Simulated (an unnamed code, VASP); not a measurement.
# Mo (linear Mo chain, spacing 2.395 A): VASP beside the unnamed code, part 2 of 2

One calculation is typed for both programs; each brings its own data sets. How far apart do they land? The cell is taken from a series of runs on this material, whose earlier steps may have relaxed, scaled, displaced or heated it; both programs get it as it stands.

VASP 6.6.1 and the unnamed code.

So far: Starting point; the unnamed code: single point, PBE, pair 1; VASP: single point, PBE, pair 1; Differences.

## Step 5: VASP: single point, PBE, pair 2

Level of this step: PBE, zero-moment start; plane waves and PAW (Mo_sv) (VASP).

With cell and atoms fixed, the geometry can't cause a difference; cores, projectors, grids and the points listed under the comparison can.

INCAR

```
SYSTEM = Mo
PREC = Accurate
ENCUT = 500
EDIFF = 1E-06
NELM = 200
ISMEAR = -1
SIGMA = 0.05
LREAL = .FALSE.
ALGO = Normal
GGA = PE
NBANDS = 13
ISPIN = 2
MAGMOM = 0
LASPH = .TRUE.
LMAXMIX = 4
LORBIT = 11
LWAVE = .FALSE.
LCHARG = .FALSE.
ISIF = 2
GGA_COMPAT = .FALSE.
KPAR = 2
```

POSCAR

```
Mo
1.0
   12.0000000000      0.0000000000      0.0000000000
    0.0000000000     12.0000000000      0.0000000000
    0.0000000000      0.0000000000      2.1076000000
Mo
1
Direct
    0.5000000000      0.5000000000      0.0000000000
```

KPOINTS

```
Automatic mesh
0
Gamma
1 1 46
0 0 0
```

Potentials, in the order of the species: Mo_sv (PBE family, release 64).

The run is started by

```
> mpirun -np 2 vasp_std
```

Numbers of over 12 decimals in the logs are rounded to 6 here.

Log:

```text
[... set-up lines as in an earlier step ...]
 entering main loop
       N       E                     dE             d eps       ncg     rms          rms(c)
DAV:   1     0.567292899255E+02    0.56729E+02   -0.78431E+03  2016   0.714E+02
DAV:   2    -0.229644427470E+01   -0.59026E+02   -0.54808E+02  1858   0.161E+02
DAV:   3    -0.636048586525E+01   -0.40640E+01   -0.33117E+01  1518   0.274E+01
DAV:   4    -0.646816356742E+01   -0.10768E+00   -0.10593E+00  1451   0.409E+00
[...]
DAV:  19    -0.614125735535E+01   -0.17666E-04   -0.29018E-06  1128   0.467E-03    0.351E-04
DAV:  20    -0.614126063842E+01   -0.32831E-05   -0.59925E-07  1057   0.337E-03    0.158E-04
DAV:  21    -0.614126085736E+01   -0.21894E-06   -0.57557E-08   954   0.156E-03
   1 F= -.61412609E+01 E0= -.61345366E+01  d E =-.134486E-01  mag=    -0.0000
```

From OUTCAR (step 5):

```text
  Total       -0.0071482     -0.0071482      5.8305936      0.0000000      0.0000000      0.0000000
  in kB       -0.0377359     -0.0377359     30.7802877      0.0000000      0.0000000      0.0000000
  external PRESSURE =      10.2349386 kB  Pullay stress =       0.0000000 kB

  FREE ENERGIE OF THE ION-ELECTRON SYSTEM (eV)
  ---------------------------------------------------
  free  energy   TOTEN  =        -6.1412608574 eV

  energy  without entropy=       -6.1278122839  energy(sigma->0) =       -6.13453657

 magnetization (x)
# of ion       s       p       d       tot
------------------------------------------
    1       -0.000   0.000   0.000   0.000

[... 1 part as in an earlier step ...]

[... 3 further parts left out ...]
[key lines of the parts left out:]
E-fermi :  -3.6381
```

## Step 6: unnamed code: single point, PBE, pair 2

The same cell, functional, mesh and smearing now go to the unnamed code.

The cell is taken from a series of runs on this material, whose earlier steps may have relaxed, scaled, displaced or heated it; both programs get it as it stands.

input.yaml

```yaml
crystal:
  lattice:
    - [12.0, 0.0, 0.0]
    - [0.0, 12.0, 0.0]
    - [0.0, 0.0, 2.1076]
  atoms:
    - { symbol: Mo, position: [0.5, 0.5, 0.0], spin: 1.0 }
magnetization:
  spin_polarized: true
kpoints:
  mp_grid: { grid: [1, 1, 46] }
hamiltonian:
  xc: pbe
  pseudopotentials: { kind: paw, paw: { folder: soft_1 } }
scf:
  occupations: { method: fermi_dirac, width: 0.05 }
  max_iter: 120
  convergence: { dr2_threshold: 1.0e-08 }
  lower_state_search: "off"
basis:
  ecutwfc: 420.0
output:
  stress: true
```

The run is started by

```
> dft run input.yaml --threads 1 --pin off --max-ram 2560MiB --backend cpu --events-out ev --progress --plain --runs-dir out
```

Log:

```text
[...]
Internal energy: -4951.272047 eV  (E = F + TS)
E sigma→0 (E₀):  -4951.278833 eV
Entropy (-TS):   -0.013571 eV (-13.571 meV/atom)
Fermi energy:    -3.197900 eV
[...]
--- Stress (GPa, compression-positive) ---
       -0.000701       0.000000       0.000000
        0.000000      -0.000701       0.000000
        0.000000       0.000000       2.764833
  P = ⅓ Tr σ = 0.9211 GPa (9.211 kbar)
[key lines of the parts left out:]
SCF converged after 14 iterations
Magnetization: 0.0000 μB (7.0000 up, 7.0000 down)
Free energy (F): -4951.285618 eV
```

It took 13 s on 1 thread of Arm Neoverse V1, shared host; peak memory 0.5 GiB.

## Step 7: Differences

What differs besides the data sets and the points named for the pairs above, as far as they apply: the cutoff is 420 eV in the unnamed code and 500 eV in VASP. Total energies have different zeros and are not compared.

Both answers:

| quantity | unnamed code | VASP | difference |
| --- | --- | --- | --- |
| pressure (GPa) | 0.92 | 1.02 | -0.10 |

Where the cell holds vacuum, a pressure given here is an average over it and none of the material.

## Step 8: VASP: single point, PBE, pair 3

With cell and atoms fixed, the geometry can't cause a difference; cores, projectors, grids and the points listed under the comparison can.

INCAR is that of step 5.

POSCAR is that of step 5.

KPOINTS is that of step 5.

The run is started by

```
> mpirun -np 2 vasp_std
```

Log:

```text
[... set-up lines as in an earlier step ...]
 entering main loop
       N       E                     dE             d eps       ncg     rms          rms(c)
[... 21 cycles as in an earlier step ...]
   1 F= -.61412609E+01 E0= -.61345366E+01  d E =-.134486E-01  mag=    -0.0000
```

Parts of OUTCAR (step 8):

```text
[... 7 parts as in an earlier step ...]

[... 1 further part left out ...]
[key lines of the parts left out:]
E-fermi :  -3.6381
```

## Step 9: unnamed code: single point, PBE, pair 3

The same cell, functional, mesh and smearing now go to the unnamed code.

The cell is taken from a series of runs on this material, whose earlier steps may have relaxed, scaled, displaced or heated it; both programs get it as it stands.

input.yaml: that of step 6 with these lines changed.

```diff
@@ -6,3 +6,3 @@
   atoms:
-    - { symbol: Mo, position: [0.5, 0.5, 0.0], spin: 1.0 }
+    - { symbol: Mo, position: [0.5, 0.5, 0.0], spin: 0.3 }
 magnetization:
```

The run is started by

```
> dft run input.yaml --threads 1 --pin off --max-ram 2560MiB --backend cpu --events-out ev --progress --plain --runs-dir out
```

Log:

```text
[...]
Crystal: 1 atoms, lattice volume = 303.494 Å³
Basis set: ecut = 420 eV, 6007 PW (Γ)
Bands: 12, of which v1, the nominal top of the filled ones, is band 7 counted from 1 (6 counted from 0)
Symmetry: 16 space group operations
[...]
k-points: 24 of 46
[...]
Internal energy: -4951.272047 eV  (E = F + TS)
E sigma→0 (E₀):  -4951.278833 eV
Entropy (-TS):   -0.013571 eV (-13.571 meV/atom)
Fermi energy:    -3.197888 eV
[...]
--- Stress (GPa, compression-positive) ---
       -0.000699       0.000000       0.000000
        0.000000      -0.000699       0.000000
        0.000000       0.000000       2.764844
  P = ⅓ Tr σ = 0.9211 GPa (9.211 kbar)
[key lines of the parts left out:]
SCF converged after 14 iterations
Magnetization: 0.0000 μB (7.0000 up, 7.0000 down)
Free energy (F): -4951.285618 eV
```

Wall time 15 s (1 thread of Arm Neoverse V1, shared host); peak memory 0.5 GiB.

## Step 10: Side by side

The two programs side by side:

| quantity | unnamed code | VASP | difference |
| --- | --- | --- | --- |
| pressure (GPa) | 0.92 | 1.02 | -0.10 |

Where the cell holds vacuum, a pressure given here is an average over it and none of the material.

## Step 11: Outcome

```
difference in total moment (single point, PBE, pair 1) : 0.11 μB
difference in pressure (single point, PBE, pair 2)     : -0.10 GPa
difference in pressure (single point, PBE, pair 3)     : -0.10 GPa
```

The difference in pressure is -0.10 GPa (single point, PBE, pair 2), within the 1 GPa picked in this series as the mark of a large difference. Pairs 2 and 3 hold one cell, so they aren't independent. 5 further pairs of this series are not shown here. How closely two codes agree says nothing of how well the functional describes the real material.

[Lines on the potential files, build, host, timing and source positions are cut from VASP's logs without a mark.]

[Logs are printed without paths, hosts, clocks, repeated set-up lines and the standing remarks that a program may print on its own settings, such as how far it seeks lower states.]

[Hosts, paths, dates, database ids (printed as entryN), source tags and the programs' standing remarks are cut or masked in the printed files.]

[VASP runs that did not converge can be left out without a line of their own.]
